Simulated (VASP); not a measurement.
# C₃H₃SF: screened Coulomb integrals of an active space by constrained RPA

C₃H₃SF, molecule in box, 8 atoms in the cell. PBE, constrained RPA for the effective Coulomb interaction; PAW potentials F_GW, C_GW, S_GW, H_GW (PBE set).

Room added around the molecule (Å): 8; Target states: HOMO-1 to LUMO+1; Empty bands asked for: 424; Cutoff of the response function (eV): 80.

## Input

INCAR.step1:
```
  ENCUT = 490
  PREC = Accurate
  ISMEAR = -1
  SIGMA = 0.02
  LASPH = True
  EDIFF = 1E-7
  GGA = PE
  ALGO = Normal
  NELM = 150
  LWAVE = True
  LCHARG = False
```

INCAR.step2, as INCAR.step1 but for:
```
- NELM = 150
+ NELM = 40
+ NELMIN = 12
+ NBANDS = 438
+ LOPTICS = True
```

INCAR.step3:
```
SYSTEM = H3C3SF
ENCUT    = 490            ! plane-wave cutoff, eV
PREC     = Accurate       ! precision mode
ISMEAR   = -1             ! smearing method
SIGMA    = 0.02           ! smearing width, eV
LASPH    = .TRUE.         ! aspherical terms in the spheres
GGA      = PE             ! functional
ALGO     = CRPA           ! electronic algorithm
NBANDS   = 440            ! bands
ENCUTGW  = 80             ! cutoff of the response function
PRECFOCK = Fast         
LOCALIZED_BASIS= BLOCH        
LWAVE    = .FALSE.        ! write WAVECAR
LCHARG   = .FALSE.        ! write CHGCAR
NCRPA_BANDS= 13 14 15 16  
NTARGET_STATES= 13 14 15 16   
```

KPOINTS:
```
k-points
0
Gamma
  1 1 1
```

POSCAR:
```
H3C3SF
1.0
   11.2300000000      0.0000000000      0.0000000000
    0.0000000000     12.1300000000      0.0000000000
    0.0000000000      0.0000000000     10.3400000000
F C S H
1 3 1 3
Direct
    0.4997417600      0.6703503700      0.6130899400
    0.5653339300      0.6069703200      0.5287282400
    0.4949332200      0.5148516100      0.4789119900
    0.4802760500      0.4135408100      0.4499371300
    0.3562155000      0.4939447600      0.3869100600
    0.6437845000      0.5756595200      0.5796276500
    0.5935084600      0.6597155800      0.4483317200
    0.5112466600      0.3296496300      0.4481286200
```

Commands (each step's output is kept before the next begins):
```
cat potpaw_PBE.64/F_GW/POTCAR potpaw_PBE.64/C_GW/POTCAR potpaw_PBE.64/S_GW/POTCAR potpaw_PBE.64/H_GW/POTCAR > POTCAR
cp INCAR.step1 INCAR
mpirun -np 4 vasp_std > vasp.out
cp INCAR.step2 INCAR
mpirun -np 4 vasp_std > vasp.out
cp INCAR.step3 INCAR
mpirun -np 4 vasp_std > vasp.out
```

## Result

- Screened Coulomb integral, mean over all pairs of target states (eV): 6.43
- Bare Coulomb integral, mean over all pairs (eV): 8.08
- Screened exchange between different states, mean (eV): 0.29
- Bare exchange between different states, mean (eV): 0.53

Target levels:

| Band | Energy (eV) | Occupation |
|---|---|---|
| 13 | -7.38 | 1.00 |
| 14 | -4.25 | 1.00 |
| 15 | -1.72 | 0.00 |
| 16 | -0.96 | 0.00 |

Screened density-density integrals (eV):

| Band | 13 | 14 | 15 | 16 |
|---|---|---|---|---|
| 13 | 7.20 | 6.65 | 6.20 | 6.35 |
| 14 | 6.65 | 7.77 | 6.10 | 6.18 |
| 15 | 6.20 | 6.10 | 6.92 | 5.88 |
| 16 | 6.35 | 6.18 | 5.88 | 6.21 |

Screened exchange integrals (eV):

| Band | 13 | 14 | 15 | 16 |
|---|---|---|---|---|
| 13 | 7.20 | 0.24 | 0.20 | 0.63 |
| 14 | 0.24 | 7.77 | 0.27 | 0.19 |
| 15 | 0.20 | 0.27 | 6.92 | 0.24 |
| 16 | 0.63 | 0.19 | 0.24 | 6.21 |

Bare density-density integrals (eV):

| Band | 13 | 14 | 15 | 16 |
|---|---|---|---|---|
| 13 | 9.31 | 8.67 | 7.63 | 7.86 |
| 14 | 8.67 | 10.42 | 7.30 | 7.77 |
| 15 | 7.63 | 7.30 | 9.09 | 7.22 |
| 16 | 7.86 | 7.77 | 7.22 | 7.59 |

VASP 6.6.1 took 226 s on 4 cores (Intel Xeon Platinum 8488C (Sapphire Rapids)), a shared host.
